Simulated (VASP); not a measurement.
VASP runs on AlPPt$_{5}$ (space group P4/mmm) share one base input (PBEsol GGA, plane waves, VASP's PBE PAW potentials (set 64)) and change the settings named in each case.

File KPOINTS:
```
Regular mesh
0
gamma
6 6 4
```

### POSCAR
```
AlPPt5
1
    3.9175900000     0.0000000000     0.0000000000
    0.0000000000     3.9175900000     0.0000000000
    0.0000000000     0.0000000000     6.8286100000
Al P Pt
1 1 5
Direct
  0.5000000000   0.5000000000   0.0000000000
  0.0000000000   0.0000000000   0.5000000000
  0.0000000000   0.5000000000   0.2870800000
  0.0000000000   0.5000000000   0.7129200000
  0.5000000000   0.0000000000   0.2870800000
  0.5000000000   0.0000000000   0.7129200000
  0.0000000000   0.0000000000   0.0000000000
```

INCAR:
```
# general
SYSTEM =AlPPt5
PREC   =Accurate
ENCUT  =300
LREAL  =.FALSE.
LASPH  =.TRUE.   # aspherical one-centre terms

# electronic loop
EDIFF  =1E-6
NELM   =100
ALGO   =Normal
LMAXMIX=6

# smearing
ISMEAR =-1   # Fermi-Dirac
SIGMA  =0.1

# functional
GGA    =PS   # PBEsol

# ions
ISIF   =2   # forces and stress, cell fixed

# output
LWAVE  =.FALSE.
LCHARG =.FALSE.
```

POTCAR, in this order: Al P Pt (PBE.64 set). Program: vasp_std.

```json
[
 {"change": "base run", "E(σ→0) (eV/atom)": "-7.0273", "pressure (GPa)": "-3.91", "−TS (eV)": "-0.0444"},
 {"change": "GGA removed, POTCAR Al P Pt (LDA.64 set)", "E(σ→0) (eV/atom)": "-7.4651", "pressure (GPa)": "-7.60", "−TS (eV)": "-0.0438"},
 {"change": "GGA_COMPAT = .FALSE., LNONCOLLINEAR = .TRUE., LSORBIT = .TRUE., MAGMOM = 0.0 0.0 0.0 0.0 0.0 0.0 0.0 0.0 0.0 0.0 0.0 0.0 0.0 0.0 0.0 0.0 0.0 0.0 0.0 0.0 0.0, program vasp_ncl", "E(σ→0) (eV/atom)": "-7.2637", "pressure (GPa)": "-3.88", "−TS (eV)": "-0.0424"},
 {"change": "KPOINTS 2×2×2 Γ-centred mesh", "E(σ→0) (eV/atom)": "-7.0428", "pressure (GPa)": "-5.20", "−TS (eV)": "-0.1400"}
]
```
 Energies of different potentials or functionals have different zeros.

The structure comes from a computed database's AlPPt5 entry (P4/mmm); how it stands against other phases isn't given here. The cell was not relaxed at this level.
